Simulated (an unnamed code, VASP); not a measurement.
# C (amorphous carbon at 2.60 g/cm^3) in two plane-wave programs, part 2 of 2

Aim: how closely do two programs agree when they are given the same cell, functional and k mesh? Of the first pair: The structure shown is the start of the unnamed-code relaxation below; VASP solves that cell, so the two are compared at the walk's first step.

VASP 6.6.1 and the unnamed code.

So far: The structure; the unnamed code: relaxation, PBE; VASP: single point, PBE, start cell, pair 1.

**3. VASP: single point, PBE, start cell, pair 1 (continued)**

Level of this step: PBE; plane waves and PAW (C) (VASP).

Numbers of over 12 decimals in the logs are rounded to 6 here.

From OUTCAR (step 3):

```text
  FREE ENERGIE OF THE ION-ELECTRON SYSTEM (eV)
  ---------------------------------------------------
  free  energy   TOTEN  =      -790.2366682050 eV

  energy  without entropy=     -790.2093247890  energy(sigma->0) =     -790.22299650
```

The run ends at a pressure of 14.61 GPa, with forces up to 4.3 eV/Å.

**4. Differences**

Known differences besides the potentials themselves: the cutoff is 420 eV in the unnamed code and 520 eV in VASP (PREC = Accurate, projectors in real space). Total energies have different zeros and are not compared.

Forces on 10 of the 96 atoms, those with the largest forces and the largest differences (eV/Å; atoms numbered as in POSCAR):

```csv
atom,"unnamed code x, y, z","VASP x, y, z"
C13,"0.792, -1.052, 1.671","0.780, -1.018, 1.681"
C17,"-2.615, -3.331, 0.294","-2.607, -3.336, 0.294"
C22,"2.367, 1.603, -2.336","2.372, 1.603, -2.338"
C26,"-2.916, -2.015, 2.109","-2.919, -2.015, 2.112"
C42,"-0.160, 3.704, -1.130","-0.150, 3.717, -1.121"
C58,"-2.862, -1.447, 1.697","-2.862, -1.460, 1.670"
C59,"-0.303, 0.569, -1.726","-0.277, 0.602, -1.737"
C73,"0.879, 2.211, 2.770","0.892, 2.186, 2.781"
C85,"-0.628, 0.574, 4.160","-0.632, 0.572, 4.185"
C90,"-0.765, 0.179, -1.478","-0.732, 0.173, -1.459"
```

The forces differ by 13 meV/Å r.m.s., which is 1.0 % of the r.m.s. force of 1.299 eV/Å (both taken over all components).

**5. The unnamed code: relaxation, PBE**

This run makes the geometry at which the two programs are then compared. The cell compared in this pair holds 740.37 Å³, against 736.41 Å³ for the pair before.

The structure compared here is the end of the unnamed-code relaxation.

This is the run of step 2 again, met here at its other cell.

**6. VASP: single point, PBE, relaxed cell, pair 2**

The same cell, functional, mesh and smearing now go to VASP, with its own data sets.

The input, INCAR:

```
SYSTEM = C
PREC = Accurate
ENCUT = 600
EDIFF = 1E-06
NELM = 120
ISMEAR = 0
SIGMA = 0.05
LREAL = Auto
ALGO = Normal
GGA = PE
NBANDS = 264
LORBIT = 11
LWAVE = .FALSE.
LCHARG = .FALSE.
ISIF = 2
LASPH = .TRUE.
GGA_COMPAT = .FALSE.
KPAR = 8
```

The input, POSCAR:

```
C
1.0
    9.2420730000      0.2262060000      0.4826620000
    0.2262060000      9.1518470000     -0.1609800000
    0.4826620000     -0.1609800000      8.7870490000
C
96
Direct
    0.0100500000      0.1711700000      0.8826000000
    0.3539300000      0.3349200000      0.9100500000
    0.5545900000      0.3534700000      0.6533000000
    0.0099800000      0.4900300000      0.8215800000
    0.2823600000      0.2743000000      0.5196200000
    0.9123900000      0.5221400000      0.3808700000
    0.0041100000      0.7175100000      0.0257100000
    0.2672900000      0.7238300000      0.0222200000
    0.2648200000      0.6204600000      0.6770100000
    0.2238800000      0.9832100000      0.8201700000
    0.0706700000      0.0859200000      0.1214100000
    0.1595100000      0.5788700000      0.3165600000
    0.7687900000      0.8231800000      0.9984000000
    0.1701500000      0.1420600000      0.8290300000
    0.2682800000      0.9816500000      0.5090900000
    0.1969000000      0.4353600000      0.2612000000
    0.7746800000      0.4462100000      0.6303300000
    0.7201500000      0.3104400000      0.6340500000
    0.3496900000      0.4709900000      0.0008600000
    0.1928200000      0.3450700000      0.6379400000
    0.6197600000      0.3909200000      0.1150700000
    0.1379900000      0.7804100000      0.9643500000
    0.8131800000      0.1806700000      0.6587900000
    0.0214600000      0.6361700000      0.3602400000
    0.9533700000      0.3333300000      0.8503100000
    0.0929900000      0.1101200000      0.3937700000
    0.9817800000      0.8870300000      0.7780600000
    0.5966000000      0.8119200000      0.7101300000
    0.6670400000      0.6837600000      0.6267400000
    0.1200700000      0.2069200000      0.6727200000
[... 60 atom lines left out ...]
    0.3902500000      0.6840200000      0.4099200000
    0.3695400000      0.0029300000      0.1187300000
    0.5081900000      0.0421600000      0.5626800000
    0.6187500000      0.8722400000      0.0958500000
    0.8968600000      0.8334200000      0.1046100000
    0.1963200000      0.8515200000      0.5570600000
```

The input, KPOINTS:

```
Automatic mesh
0
Gamma
2 2 2
0 0 0
```

Potentials, in the order of the species: C (PBE family, release 64).

Launch:

```console
$ mpirun -np 8 vasp_std
```

The log of the run:

```text
[banner, memory and clock lines left out]
running    8 mpi-ranks, on    1 nodes
[...]
[... a notice as in an earlier step ...]

 LDA part: xc-table for (Slater+PW92), standard interpolation
 POSCAR, INCAR and KPOINTS ok, starting setup
[...]
entering main loop
       N       E                     dE             d eps       ncg     rms          rms(c)
DAV:   1     0.160344479819E+04    0.16034E+04   -0.21512E+05  4224   0.155E+03
DAV:   2    -0.693302336723E+03   -0.22967E+04   -0.21641E+04  5048   0.306E+02
DAV:   3    -0.849026198822E+03   -0.15572E+03   -0.15159E+03  5088   0.742E+01
DAV:   4    -0.853111326422E+03   -0.40851E+01   -0.40531E+01  5224   0.120E+01
[...]
DAV:  17    -0.809054592176E+03   -0.85482E-05   -0.89667E-06  4784   0.666E-03    0.761E-03
DAV:  18    -0.809054594270E+03   -0.20933E-05   -0.40739E-06  4432   0.423E-03    0.237E-03
DAV:  19    -0.809054594305E+03   -0.35576E-07   -0.51212E-07  2984   0.167E-03
   1 F= -.80905459E+03 E0= -.80904529E+03  d E =-.186125E-01
```

Hardware: 8 MPI ranks of AMD EPYC 9R45 (Zen 5), shared host.

From OUTCAR (step 6):

```text
  FREE ENERGIE OF THE ION-ELECTRON SYSTEM (eV)
  ---------------------------------------------------
  free  energy   TOTEN  =      -809.0545943052 eV

  energy  without entropy=     -809.0359818024  energy(sigma->0) =     -809.04528805
```

The run ends at a pressure of 0.00 GPa, with forces up to 0.058 eV/Å.

**7. Side by side**

What differs besides the data sets and the points named for the pairs above, as far as they apply: the cutoff is 420 eV in the unnamed code and 600 eV in VASP (PREC = Accurate, projectors in real space). Total energies have different zeros and are not compared.

Compared:

```csv
quantity,unnamed code,VASP,difference
pressure (GPa),0.00,0.00,+0.01
```

The largest component of a force difference here is 48 meV/Å.

**8. Results**

| Property | Result |
| --- | --- |
| r.m.s. force difference (single point, PBE, start cell, pair 1) | 0.98 % of the r.m.s. force |
| r.m.s. force difference (single point, PBE, relaxed cell, pair 2) | 16 meV/Å |

The r.m.s. force difference is 16 meV/Å (single point, PBE, relaxed cell, pair 2), beyond the 12 meV/Å picked in this series as the mark of a large difference. What causes the difference of the single point, PBE, relaxed cell, pair 2 pair stays open here. Such differences can come from data sets, numerical settings and the points named under the comparisons, not from the functional's error against experiment.

[Lines on the potential files, build, host, timing and source positions are cut from VASP's logs without a mark.]

[Logs are printed without paths, hosts, clocks, repeated set-up lines and the standing remarks that a program may print on its own settings, such as how far it seeks lower states.]

[Hosts, paths, dates, database ids (printed as entryN), source tags and the programs' standing remarks are cut or masked in the printed files.]

[VASP runs that did not converge can be left out without a line of their own.]
